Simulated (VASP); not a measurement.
# HoS4 (P6/mmm) in VASP: further runs, part 2 of 2

VASP 6.6.1. The steps go on from the part before.

### Step 3. Relaxation of cell and atoms, PBE

This run uses another cell than the first one, of 24.84 Å³/atom.

Contents of INCAR:

```
ALGO = Normal
EDIFF = 1E-7
EDIFFG = -0.04
ENCUT = 500
GGA = PE
GGA_COMPAT = F
IBRION = 2
ISIF = 3
ISMEAR = 0
LASPH = T
LCHARG = F
LMAXMIX = 6
LREAL = F
LWAVE = F
NELM = 200
NELMIN = 4
NSW = 90
PREC = Accurate
SIGMA = 0.1
```

Contents of KPOINTS:

```
k-points
0
Gamma
  6 6 4
```

Contents of POSCAR:

```
HoS4
1.0
    5.3927485716      0.0000000000      0.0000000000
   -2.6963742858      4.6702572592      0.0000000000
    0.0000000000      0.0000000000      4.9310217195
Ho S
1 4
Direct
    0.0000000000      0.0000000000      0.0000000000
    0.5000000000      0.0000000000      0.5000000000
    0.0000000000      0.5000000000      0.5000000000
    0.5000000000      0.5000000000      0.5000000000
    0.0000000000      0.0000000000      0.5000000000
```

Potentials or basis: VASP PAW PBE potentials, release 64 (Ho_3, S), 4f in core.

Command:

```console
$ cat potpaw_PBE.64/Ho_3/POTCAR potpaw_PBE.64/S/POTCAR > POTCAR
$ mpirun -np 1 vasp_std > vasp.out
```

OUTCAR:

```text
EDIFF = 1E-7
   EDIFFG = -0.04
   ENCUT = 500
   GGA = PE
   IBRION = 2
   ISIF = 3
   ISMEAR = 0
   LASPH = T
   LREAL = F
   NELM = 200
   NELMIN = 4
   NSW = 90
   PREC = Accurate

 ion  position               nearest neighbor table
   1  0.000  0.000  0.000-   5 2.47   5 2.47
   2  0.500  0.000  0.500-   3 2.70   4 2.70   4 2.70   3 2.70   5 2.70   5 2.70
   3  0.000  0.500  0.500-   2 2.70   5 2.70   5 2.70   2 2.70   4 2.70   4 2.70
   4  0.500  0.500  0.500-   2 2.70   5 2.70   2 2.70   5 2.70   3 2.70   3 2.70
   5  0.000  0.000  0.500-   1 2.47   1 2.47   4 2.70   3 2.70   3 2.70   4 2.70   2 2.70   2 2.70

  LATTYP: Found a hexagonal cell.
 ALAT       =     5.3927485716
 C/A-ratio  =     0.9143800520

  Lattice vectors:

 A1 = (   5.3927485716,   0.0000000000,   0.0000000000)
 A2 = (  -2.6963742858,   4.6702572592,   0.0000000000)
 A3 = (   0.0000000000,   0.0000000000,   4.9310217195)

Analysis of symmetry for initial positions (statically):
=====================================================================
 Subroutine PRICEL returns:
 Original cell was already a primitive cell.

 Routine SETGRP: Setting up the symmetry group for a
 hexagonal supercell.

 Subroutine GETGRP returns: Found 24 space group operations
 (whereof 24 operations were pure point group operations)
 out of a pool of 24 trial point group operations.

The static configuration has the point symmetry D_6h.

Analysis of symmetry for dynamics (positions and initial velocities):
=====================================================================
 Subroutine PRICEL returns:
 Original cell was already a primitive cell.

 Routine SETGRP: Setting up the symmetry group for a
 hexagonal supercell.

 Subroutine GETGRP returns: Found 24 space group operations
 (whereof 24 operations were pure point group operations)
 out of a pool of 24 trial point group operations.

The dynamic configuration has the point symmetry D_6h.

 Subroutine INISYM returns: Found 24 space group operations
 (whereof 24 operations are pure point group operations),
 and found     1 'primitive' translations

----------------------------------------------------------------------------------------

                                     Primitive cell

  volume of cell :     124.1904

  direct lattice vectors                    reciprocal lattice vectors
     5.392748572  0.000000000  0.000000000     0.185434197  0.107060483  0.000000000
    -2.696374286  4.670257259  0.000000000     0.000000000  0.214120967  0.000000000
     0.000000000  0.000000000  4.931021720     0.000000000  0.000000000  0.202797728

  length of vectors
     5.392748572  5.392748572  4.931021720     0.214120967  0.214120967  0.202797728

  position of ions in fractional coordinates (direct lattice)
     0.000000000  0.000000000  0.000000000
     0.500000000  0.000000000  0.500000000
     1.000000000  0.500000000  0.500000000
     0.500000000  0.500000000  0.500000000
     0.000000000  0.000000000  0.500000000

  ion indices of the primitive-cell ions
   primitive index   ion index
                 1           1
                 2           2
                 3           3
                 4           4
                 5           5

----------------------------------------------------------------------------------------

 KPOINTS: k-points

Automatic generation of k-mesh.
 Grid dimensions read from file:
 generate k-points for:    6    6    4

 Generating k-lattice:

  Cartesian coordinates                     Fractional coordinates (reciprocal lattice)
     0.030905699  0.017843414  0.000000000     0.166666667 -0.000000000  0.000000000
     0.000000000  0.035686828  0.000000000     0.000000000  0.166666667  0.000000000
     0.000000000  0.000000000  0.050699432     0.000000000  0.000000000  0.250000000

  Length of vectors
     0.035686828  0.035686828  0.050699432

  Shift w.r.t. Gamma in fractional coordinates (k-lattice)
     0.000000000  0.000000000  0.000000000

 Subroutine IBZKPT returns following result:
 ===========================================

 Found     21 irreducible k-points:

 Following reciprocal coordinates:
            Coordinates               Weight
  0.000000  0.000000  0.000000      1.000000
  0.166667 -0.000000  0.000000      6.000000
  0.333333 -0.000000  0.000000      6.000000
  0.500000 -0.000000  0.000000      3.000000
  0.166667  0.166667  0.000000      6.000000
  0.333333  0.166667  0.000000     12.000000
[... 13 lines left out ...]
  0.333333  0.166667  0.500000     12.000000
  0.333333  0.333333  0.500000      2.000000
   k-points           NKPTS =     21   k-points in BZ     NKDIM =     21   number of bands    NBANDS=     20
   number of dos      NEDOS =    301   number of ions     NIONS =      5
   total plane-waves  NPLWV =  57600
   dimension x,y,z NGX =    40 NGY =   40 NGZ =   36
   dimension x,y,z NGXF=    80 NGYF=   80 NGZF=   72
   ions per type =               1   4
   NGX,Y,Z   is equivalent  to a cutoff of  12.33, 12.33, 12.14 a.u.
   NGXF,Y,Z  is equivalent  to a cutoff of  24.66, 24.66, 24.27 a.u.
 SYSTEM =  unknown system
   PREC   = accura    normal or accurate (medium, high low for compatibility)
   ISTART =      0    job   : 0-new  1-cont  2-samecut
   ICHARG =      2    charge: 1-file 2-atom 10-const
   ISPIN  =      1    spin polarized calculation?
   LNONCOLLINEAR =      F non collinear calculations
   LSORBIT =      F    spin-orbit coupling
   LASPH  =      T    aspherical Exc in radial PAW
   ENCUT  =  500.0 eV  36.75 Ry    6.06 a.u.   9.83  9.83  8.99*2*pi/ulx,y,z
   NELM   =    200;   NELMIN=  4; NELMDL= -5     # of ELM steps
   EDIFF  = 0.1E-06   stopping-criterion for ELM
   LREAL  =      F    real-space projection
   EDIFFG = -.4E-01   stopping-criterion for IOM
   NSW    =     90    number of steps for IOM
   IBRION =      2    ionic relax: 0-MD 1-quasi-New 2-CG
   NFREE  =      1    steps in history (QN), initial steepest desc. (CG)
   ISIF   =      3    stress and relaxation
   ISYM   =      2    0-nonsym 1-usesym 2-fastsym
   POTIM  = 0.5000    time-step for ionic-motion
   TEBEG  =    0.0;   TEEND  =   0.0 temperature during run
   PSTRESS=    0.0 pullay stress
   NELECT =      33.0000    total number of electrons
   NUPDOWN=      -1.0000    fix difference up-down
   EMIN   =  10.00;   EMAX   =-10.00  energy-range for DOS
   EFERMI =   0.00;   METHOD = LEGACY
   ISMEAR =     0;   SIGMA  =   0.10  broadening in eV -4-tet -1-fermi 0-gaus
   EFERMI_NEDOS =   21; number of points for ismear=-14 and -15
   IALGO  =     38    algorithm
   IMIX   =      4    mixing-type and parameters
     AMIX     =   0.40;   BMIX     =  1.00
     AMIX_MAG =   1.60;   BMIX_MAG =  1.00
  volume/ion in A,a.u.               =      24.84       167.62
  Fermi-wavevector in a.u.,A,eV,Ry     =   1.052487  1.988913 15.071574  1.107729
  Thomas-Fermi vector in A             =   2.187572
   LORBIT       =      0    0 simple, 1 ext, 2 COOP (PROOUT), +10 PAW based schemes
   GGA     = PE    functional components
   LHFCALC =     F    Hartree Fock is set to
   AEXX    =    0.0000 exact exchange contribution
   IVDW    =     0    specifies the selected vdW correction
   LEPSILON=     F    determine dielectric tensor
   LRPA    =     F    only Hartree local field effects (RPA)
 conjugate gradient relaxation of ions
 non-spin polarized calculation
 Gauss-broadening in eV      SIGMA  =   0.10
  energy-cutoff  :      500.00
  volume of cell :      124.19
 maximum number of plane-waves:      3174
 NGX is ok and might be reduce to    40
   NGX = 19   NGY = 19   NGZ = 17

--------------------------------------- Ionic step        1  -------------------------------------------

 number of electron      33.0000002 magnetization

 Free energy of the ion-electron system (eV)
  ---------------------------------------------------
  ext. energy  EPLUGINS =         0.00000000
  ---------------------------------------------------
  free energy    TOTEN  =       -19.60412676 eV

  energy without entropy =      -19.59039249  energy(sigma->0) =      -19.59725963

------------------------ aborting loop because EDIFF is reached ----------------------------------------

  FORCE on cell =-STRESS in cart. coord.  units (eV):
  Direction    XX          YY          ZZ          XY          YZ          ZX
  --------------------------------------------------------------------------------------
  -------------------------------------------------------------------------------------
  Total        1.0334579      1.0334579     -0.4717752      0.0000000      0.0000000      0.0000000
  in kB       13.3326191     13.3326191     -6.0863622      0.0000000      0.0000000      0.0000000
  external PRESSURE =       6.8596253 kB  Pullay stress =       0.0000000 kB
[... 102 lines left out ...]
  energy  without entropy=      -19.6009374037  energy(sigma->0) =      -19.60778229

--------------------------------------- Ionic step        4  -------------------------------------------

 number of electron      32.9999999 magnetization

 Free energy of the ion-electron system (eV)
  ---------------------------------------------------
  ext. energy  EPLUGINS =         0.00000000
  ---------------------------------------------------
  free energy    TOTEN  =       -19.61470876 eV

  energy without entropy =      -19.60076234  energy(sigma->0) =      -19.60773555

 E-fermi :   3.9328     XC(G=0):  -8.9170

 val. band max:        3.9043331685   @ k =   0.1667  -0.0000   0.0000
 cond. band min:       4.0090072446   @ k =   0.1667   0.1667   0.2500
 fundamental gap:      0.1046740761
 Fermi energy:         3.9328116227

 k-point     1 :       0.0000    0.0000    0.0000
  band No.  band energies     occupation
      1     -21.9384      2.00000
      2     -21.9384      2.00000
      3     -21.7488      2.00000
      4     -11.7066      2.00000
      5      -8.3731      2.00000
      6      -7.5099      2.00000
[... 12 lines left out ...]
     19       4.6712      0.00000
[... 491 lines left out ...]
  FREE ENERGIE OF THE ION-ELECTRON SYSTEM (eV)
  ---------------------------------------------------
  free  energy   TOTEN  =       -19.6147087583 eV

  energy  without entropy=      -19.6007623434  energy(sigma->0) =      -19.60773555

 reached required accuracy - stopping structural energy minimisation
```

CONTCAR:

```text
HoS4
   1.00000000000000
     5.4463791512286717    0.0000000000000000    0.0000000000000000
    -2.7231895756143358    4.7167027035772824    0.0000000000000000
     0.0000000000000000   -0.0000000000000000    4.9192690755550661
  Ho              S
     1     4
Direct
     1.0000000000000000    0.0000000000000000    1.0000000000000000
     0.5000000000000000    1.0000000000000000    0.5000000000000000
     1.0000000000000000    0.5000000000000000    0.5000000000000000
     0.5000000000000000    0.5000000000000000    0.5000000000000000
     0.0000000000000000    0.0000000000000000    0.5000000000000000

  0.00000000E+00  0.00000000E+00  0.00000000E+00
  0.00000000E+00  0.00000000E+00  0.00000000E+00
  0.00000000E+00  0.00000000E+00  0.00000000E+00
  0.00000000E+00  0.00000000E+00  0.00000000E+00
  0.00000000E+00  0.00000000E+00  0.00000000E+00
```

Wall time 3.1 min (1 thread of AMD EPYC 9R14 (Zen 4), shared host); peak memory 0.23 GiB.

What came out:

```
Free energy                           : -19.6147 eV
Relaxed volume                        : 25.27 Å³/atom
Relaxed cell                          : a = 5.446 Å, b = 5.446 Å, c = 4.919 Å, α = 90.00°, β = 90.00°, γ = 120.00°
Space group after relaxing (to 0.1 Å) : P6/mmm (No. 191)
Energy gained by relaxing             : 2.1 meV/atom
Ionic steps                           : 4
Pressure after relaxing               : -0.1 GPa
Band gap on the k mesh                : zero (an odd number of electrons rules out a gap without spin polarisation)
```

Stress tensor (GPa, compression positive):
```
-0.03  0.00  0.00
 0.00 -0.03  0.00
 0.00  0.00 -0.17
```

The path:
```tsv
step	energy change (eV)	largest force (eV/Å)	pressure (GPa)	volume (Å³)
1	0.0000	0.0000	0.69	124.19
2	-0.0104	0.0000	0.09	126.10
3	-0.0105	0.0000	0.13	125.97
4	-0.0106	0.0000	-0.08	126.37
```

Final structure:
```
Ho S
1.0
     5.44638    0.00000    0.00000
    -2.72319    4.71670    0.00000
     0.00000    0.00000    4.91927
Ho S
1 4
Cartesian
  5.4464 0.0000 4.9193
  0.0000 4.7167 2.4596
  4.0848 2.3584 2.4596
  1.3616 2.3584 2.4596
  0.0000 0.0000 2.4596
```

Caveat: spin-orbit coupling is left out, which moves the levels of the heavy elements; the 4f electrons are frozen in the core, so they carry no moment and show no levels; the run has no spin polarisation. Spin polarisation is off, so any magnetic state and its effect on volume and gap are missing.

### Step 4. Single point, PBE

This run uses another cell than the first one, of 25.32 Å³/atom.

Contents of INCAR:

```
PREC = Accurate ; ENCUT = 500
EDIFF = 1E-6 ; ISMEAR = 0
SIGMA = 0.1 ; LREAL = False
LASPH = True ; NELM = 200
ALGO = Normal ; ISIF = 2
LWAVE = False ; LCHARG = False
GGA = PE ; NBANDS = 24
GGA_COMPAT = False ; LMAXMIX = 6
```

Contents of KPOINTS:

```
regular mesh
0
Gamma
  12 12 8
```

Edit POSCAR of step 3 so:

```diff
@@ -2,5 +2,5 @@
 1.0
-    5.3927485716      0.0000000000      0.0000000000
-   -2.6963742858      4.6702572592      0.0000000000
-    0.0000000000      0.0000000000      4.9310217195
+    5.4602051047      0.0000000000      0.0000000000
+   -2.7301025523      4.7286763306      0.0000000000
+    0.0000000000      0.0000000000      4.9037527149
 Ho S
```

Potentials or basis: VASP PAW PBE potentials, release 64 (Ho_3, S), 4f in core.

Command:

```console
$ cat potpaw_PBE.64/Ho_3/POTCAR potpaw_PBE.64/S/POTCAR > POTCAR
$ mpirun -np 1 vasp_std > vasp.out
```

OUTCAR:

```text
PREC = Accurate
   ENCUT = 500
   EDIFF = 1E-6
   ISMEAR = 0
   LREAL = False
   LASPH = True
   NELM = 200
   ISIF = 2
   GGA = PE

 ion  position               nearest neighbor table
   1  0.000  0.000  0.000-   5 2.45   5 2.45
   2  0.500  0.000  0.500-   5 2.73   5 2.73   4 2.73   4 2.73   3 2.73   3 2.73
   3  0.000  0.500  0.500-   4 2.73   4 2.73   5 2.73   5 2.73   2 2.73   2 2.73
   4  0.500  0.500  0.500-   3 2.73   3 2.73   2 2.73   2 2.73   5 2.73   5 2.73
   5  0.000  0.000  0.500-   1 2.45   1 2.45   2 2.73   2 2.73   3 2.73   3 2.73   4 2.73   4 2.73

  LATTYP: Found a hexagonal cell.
 ALAT       =     5.4602051047
 C/A-ratio  =     0.8980894712

  Lattice vectors:

 A1 = (   5.4602051047,   0.0000000000,   0.0000000000)
 A2 = (  -2.7301025523,   4.7286763306,   0.0000000000)
 A3 = (   0.0000000000,   0.0000000000,   4.9037527149)

Analysis of symmetry for initial positions (statically):
=====================================================================
 Subroutine PRICEL returns:
[... 172 lines left out ...]
  ext. energy  EPLUGINS =         0.00000000
  ---------------------------------------------------
  free energy    TOTEN  =       -19.64208888 eV

  energy without entropy =      -19.62833356  energy(sigma->0) =      -19.63521122

 E-fermi :   3.9200     XC(G=0):  -8.9039

 val. band max:        3.9052920108   @ k =   0.2500   0.1667   0.1250
 cond. band min:       3.9208050300   @ k =   0.2500   0.1667   0.2500
 fundamental gap:      0.0155130192
 Fermi energy:         3.9199732866

 k-point     1 :       0.0000    0.0000    0.0000
  band No.  band energies     occupation
      1     -21.9710      2.00000
      2     -21.9710      2.00000
      3     -21.7874      2.00000
      4     -11.6882      2.00000
      5      -8.4109      2.00000
      6      -7.5158      2.00000
[... 637 lines left out ...]
     23       5.8830      0.00000
     24       6.4369      0.00000

 [... further k-points ...]
[... 5 lines left out ...]
  --------------------------------------------------------------------------------------
  -------------------------------------------------------------------------------------
  Total       -0.1161290     -0.1161290      0.3116996     -0.0000000     -0.0000000     -0.0000000
  in kB       -1.4695155     -1.4695155      3.9442986     -0.0000000     -0.0000000     -0.0000000
  external PRESSURE =       0.3350892 kB  Pullay stress =       0.0000000 kB

 VOLUME and BASIS-vectors are now :
 -----------------------------------------------------------------------------
  energy-cutoff  :      500.00
  volume of cell :      126.61
      direct lattice vectors                 reciprocal lattice vectors
     5.460205105  0.000000000  0.000000000     0.183143303  0.105737836  0.000000000
    -2.730102552  4.728676331  0.000000000     0.000000000  0.211475671  0.000000000
     0.000000000  0.000000000  4.903752715     0.000000000  0.000000000  0.203925454

 POSITION                                       TOTAL-FORCE (eV/Angst)
 -----------------------------------------------------------------------------------
      0.00000      0.00000      0.00000        -0.000000      0.000000      0.000000
      2.73010      0.00000      2.45188        -0.000000      0.000000      0.000000
     -1.36505      2.36434      2.45188         0.000000      0.000000      0.000000
      1.36505      2.36434      2.45188        -0.000000      0.000000      0.000000
      0.00000      0.00000      2.45188        -0.000000      0.000000      0.000000
 -----------------------------------------------------------------------------------
    total drift:                                0.000000      0.000000     -0.000000

  FREE ENERGIE OF THE ION-ELECTRON SYSTEM (eV)
  ---------------------------------------------------
  free  energy   TOTEN  =       -19.6420888820 eV

  energy  without entropy=      -19.6283335582  energy(sigma->0) =      -19.63521122
```

Run time: 4.8 min. Hardware: 1 thread of AMD EPYC 9R14 (Zen 4), shared host; peak memory 0.35 GiB.

What came out:

* Free energy: -19.6421 eV
* Pressure: 0.0 GPa
* Band gap on the k mesh: zero (an odd number of electrons rules out a gap without spin polarisation)

Caveat: spin-orbit coupling is left out, which moves the levels of the heavy elements; the 4f electrons are frozen in the core, so they carry no moment and show no levels; the run has no spin polarisation.

### Step 5. Overview

```csv
task,cell,k mesh,gap on the mesh (eV),pressure (GPa),relaxed volume (Å³/atom)
relaxation of cell and atoms,"relaxed from a = 5.958, b = 5.958, c = 4.346 Å, angles 90.0, 90.0, 120.0°, 5 atoms",3 × 3 × 4,none,0.0,24.76
relaxation of cell and atoms,"relaxed from a = 5.393, b = 5.393, c = 4.931 Å, angles 90.0, 90.0, 120.0°, 5 atoms",6 × 6 × 4,none,-0.1,25.27
single point,"a = 5.460, b = 5.460, c = 4.904 Å, angles 90.0, 90.0, 120.0°, 5 atoms",12 × 12 × 8,none,0.0,-
```

Alike in all rows: level PBE; potentials or basis VASP PAW PBE potentials, release 64 (Ho_3, S), 4f in core; no spin polarisation; cutoff (eV) 500; smearing gaussian 0.1 eV.

Caveats: some runs use coarse meshes; spin-orbit coupling is left out, which moves the levels of the heavy elements; the 4f electrons are frozen in the core, so they carry no moment and show no levels; the run has no spin polarisation.

Absolute energies hang on the potentials; compare differences alone.

The gap in the log of VASP goes by the Fermi energy; the results here count the filled bands.